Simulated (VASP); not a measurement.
# Al(111): slab energy plus 3.2 eV a layer against layers, fitted and tested on a withheld row

System: Al(111), 14 Al in the cell. From the study “Al(111) over its thickness”.

Method: a metal face over its thickness, PBE; plane waves and PAW (VASP 6.6.1). A straight line through the slab energies from 7 to 12 layers gives a surface energy of 0.85 J/m² for Al(111); with one or two rows fewer at either end it runs from 0.80 to 0.87. Its slope differs from the bulk run's energy by -4.7 meV a layer, and the value counted from the bulk run goes from 0.85 J/m² at 4 layers to 0.79 at 12. Over the series the work function lies between 4.01 and 4.09 eV, and the top spacing changes by +0.5 to +1.7 %. Slabs of more than 12 layers ran with LREAL = Auto and the others without, so they are kept out of the line.

Symmetric slabs, all atoms free; energies from the ends of the relaxations.

The table, with one value held back:

```
layers  slab energy plus 3.2 eV a layer (eV)
     4                                -1.423
     5                                -1.997
     6                                -2.544
     7                                -3.080
     8                                     ?
     9                                -4.188
    10                                -4.722
    11                                -5.269
    12                                -5.816
    14                                -6.914
```

Fit the rows given and predict the slab energy plus 3.2 eV a layer at layers = 8.

**Law.** Once the two faces no longer feel each other, each further layer adds one bulk energy, so the slab's energy is a straight line in the number of layers N. Only rows from 6 layers up that share one LREAL setting are used. In symbols, E = c0 + c1 N, with slab energy plus 3.2 eV a layer in eV.

**Fit.** Least squares on 6 rows: the means are 9.16667 for N and -4.26983 for the value; the sums about the means are Sxx = 26.8333 and Sxy = -14.6462. So c1 = Sxy/Sxx = -0.54582 and c0 = -4.26983 − c1 × 9.16667 = 0.73352.

```
layers   N  computed      fit  computed − fit
     6   6    -2.544  -2.5414         -0.0026
     7   7    -3.080  -3.0872          0.0072
     9   9    -4.188  -4.1789         -0.0091
    10  10    -4.722  -4.7247          0.0027
    11  11    -5.269  -5.2705          0.0015
    12  12    -5.816  -5.8163          0.0003
```

The intercept holds both faces: γ = c0 / 2A = 0.7335 eV / (2 × 7.066 Å²) × 16.02 = 0.832 J/m². The slope, less the constant added for each layer, is the energy of a bulk-like layer on this mesh.

**Prediction.** At layers = 8, N = 8, so the law predicts -3.6330 eV. The computed value is -3.622 eV, 0.0110 above the prediction (0.3 % of it). The row lies between fitted rows, so this is an interpolation. The miss is 2.2 times the rms residual of the fit, 0.0050.

Measured cost of this study's runs, whether or not they are used above (VASP, PBE, Al), all on 4 MPI ranks of Intel Xeon 6975P-C (Granite Rapids), shared host:

| run | atoms | k-mesh | cutoff | runs | wall time |
| --- | --- | --- | --- | --- | --- |
| cell relaxation | 1 | 16×16×16 | 420 eV | 1 | 2.8 s |
| SCF | 1 to 14 | 15×15×1 to 20×20×20 | 320 eV | 11 | 1.6 to 17 s each |
| relaxation of atoms | 4 to 14 | 15×15×1 | 320 eV | 10 | 3.8 s to 1.9 min each |

[Lines on the potential files, build, host, timing and source positions are cut from VASP's logs without a mark.]

[Logs are printed without paths, hosts, clocks, repeated set-up lines and the standing remarks that a program may print on its own settings, such as how far it seeks lower states.]

[Hosts, paths, dates, database ids (printed as entryN), source tags and the programs' standing remarks are cut or masked in the printed files.]

[Runs that stopped without an error message from VASP are left out.]

[In band tables of VASP the shares of atoms and orbitals are scaled to a sum of 1 inside the atoms' spheres.]
